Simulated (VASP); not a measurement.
Data:

```
NSi63
1.0
   10.93707     0.00000     0.00000
    0.00000    10.93707     0.00000
    0.00000     0.00000    10.93707
Si N
63 1
Direct
  0.50000   0.00000   0.00000
  0.62500   0.12500   0.12500
  0.75000   0.25000   0.00000
  0.87500   0.37500   0.12500
  0.75000   0.00000   0.25000
  0.87500   0.12500   0.37500
  0.00000   0.00000   0.00000
  0.12500   0.12500   0.12500
  0.25000   0.25000   0.00000
  0.37500   0.37500   0.12500
  0.50000   0.50000   0.00000
  0.62500   0.62500   0.12500
  0.75000   0.75000   0.00000
  0.87500   0.87500   0.12500
  0.25000   0.00000   0.25000
  0.37500   0.12500   0.37500
  0.50000   0.25000   0.25000
  0.62057   0.37168   0.37634
  0.75000   0.50000   0.25000
  0.87500   0.62500   0.37500
  0.50000   0.00000   0.50000
  0.62500   0.12500   0.62500
  0.75000   0.25000   0.50000
  0.87500   0.37500   0.62500
  0.75000   0.00000   0.75000
  0.87500   0.12500   0.87500
  0.00000   0.50000   0.00000
  0.12500   0.62500   0.12500
  0.25000   0.75000   0.00000
  0.37500   0.87500   0.12500
  0.00000   0.25000   0.25000
  0.12500   0.37500   0.37500
  0.25000   0.50000   0.25000
  0.37072   0.62222   0.37282
  0.50000   0.75000   0.25000
  0.62500   0.87500   0.37500
  0.00000   0.00000   0.50000
  0.12500   0.12500   0.62500
  0.25000   0.25000   0.50000
  0.37826   0.37049   0.62154
  0.62763   0.62226   0.62447
  0.75000   0.75000   0.50000
  0.87500   0.87500   0.62500
  0.25000   0.00000   0.75000
  0.37500   0.12500   0.87500
  0.50000   0.25000   0.75000
  0.62500   0.37500   0.87500
  0.75000   0.50000   0.75000
  0.87500   0.62500   0.87500
  0.00000   0.75000   0.25000
  0.12500   0.87500   0.37500
  0.00000   0.50000   0.50000
  0.12500   0.62500   0.62500
  0.25000   0.75000   0.50000
  0.37500   0.87500   0.62500
  0.00000   0.25000   0.75000
  0.12500   0.37500   0.87500
  0.25000   0.50000   0.75000
  0.37500   0.62500   0.87500
  0.50000   0.75000   0.75000
  0.62500   0.87500   0.87500
  0.00000   0.75000   0.75000
  0.12500   0.87500   0.87500
  0.49807   0.50037   0.49645
```
Cell charge -2.

These are PBE GGA, VASP's PBE PAW potentials (set 64) (plane waves; VASP) values and carry that method's errors. Run with PREC = Normal, LREAL = Auto, ISYM = 0, NELECT = 259.0, EDIFF = 1E-5, 400 eV cut-off, 1×1×1 Γ-centred mesh, Gaussian smearing of 0.050 eV, potentials Si N. Starting moments (MAGMOM): 64*0.0156. The cell's moment is fixed (NUPDOWN = 1).

The cell is charged, with a uniform compensating background. The supercell is sampled at Γ alone, which is coarse: total energies, pressure and levels can be off, energies of defects by several tenths of an eV.

**Question.** The ions are relaxed. Which structure does the run end with?

**Answer.** 
```
NSi63
1.0
   10.93707     0.00000     0.00000
    0.00000    10.93707     0.00000
    0.00000     0.00000    10.93707
Si N
63 1
Cartesian
  5.46795  10.93523  10.93477
  6.82486   1.39763   1.39627
  8.19560   2.73932   0.00612
  9.53751   4.10936   1.39730
  8.19457   0.00488   2.73998
  9.53600   1.39922   4.11067
 10.93702  10.93650  10.93702
  1.36589   1.36643   1.36633
  2.73972   2.73890  10.92775
  4.10498   4.10191   1.37408
  5.46801   5.46716  10.93509
  6.83079   6.83089   1.37784
  8.19710   8.19523  10.93121
  9.57108   9.56948   1.36604
  2.73915  10.92546   2.73924
  4.10466   1.37426   4.10317
  5.47667   2.80641   2.80715
  6.64180   4.28261   4.28779
  8.12392   5.45360   2.81098
  9.55835   6.82986   4.10435
  5.46836  10.93423   5.46798
  6.83192   1.37648   6.83149
  8.12354   2.80922   5.45686
  9.55887   4.10231   6.82969
  8.19777  10.92781   8.19694
  9.57113   1.36662   9.57082
 10.93528   5.46718  10.93461
  1.39549   6.82547   1.39429
  2.74005   8.19351   0.00417
  4.10982   9.53516   1.39553
 10.92753   2.73909   2.73988
  1.37467   4.10152   4.10510
  2.80503   5.47587   2.80499
  4.28388   6.64659   4.28366
  5.45448   8.12448   2.80834
  6.82961   9.55352   4.10528
 10.93514  10.93676   5.46718
  1.39710   1.39742   6.82505
  2.80833   2.80548   5.47630
  4.28966   4.28078   6.64137
  6.65089   6.64900   6.64741
  8.12918   8.12602   5.48014
  9.54101   9.53628   6.82678
  2.74073   0.00418   8.19502
  4.11125   1.39873   9.53694
  5.45761   2.80837   8.12455
  6.83053   4.10271   9.55811
  8.12833   5.47885   8.12719
  9.53920   6.82662   9.53915
  0.00590   8.19393   2.73896
  1.39562   9.53538   4.11028
 10.93636   5.46690   5.46809
  1.37838   6.83021   6.83126
  2.80851   8.12421   5.45476
  4.10626   9.55287   6.82963
  0.00663   2.73893   8.19514
  1.39766   4.10906   9.53666
  2.81227   5.45240   8.12269
  4.10581   6.83021   9.55528
  5.48289   8.12511   8.12648
  6.82727   9.53573   9.53942
 10.93142   8.19483   8.19718
  1.36601   9.56936   9.57102
  5.46563   5.46489   5.46403
```
Cell charge -2. The cell ends with 1.00 μB, on the first 30 sites 0.00 0.00 0.00 0.00 0.00 0.00 0.00 0.00 0.00 0.00 0.00 0.00 0.00 0.00 0.00 0.00 0.00 0.00 0.01 0.00 0.00 0.00 0.00 0.00 0.00 0.00 0.00 0.00 0.00 0.00 μB.

**Question.** How much energy does the relaxation gain?

**Answer.** The energy (σ→0) changes by -22.6 meV/atom, in 12 ionic steps.

The cell is a supercell with a defect, built from Si (diamond): N_Si, charge -2. The unpaired electron is spread thinly over the silicon, in levels at the conduction band's edge, so the relaxed structure isn't that of a defect that binds both extra electrons.
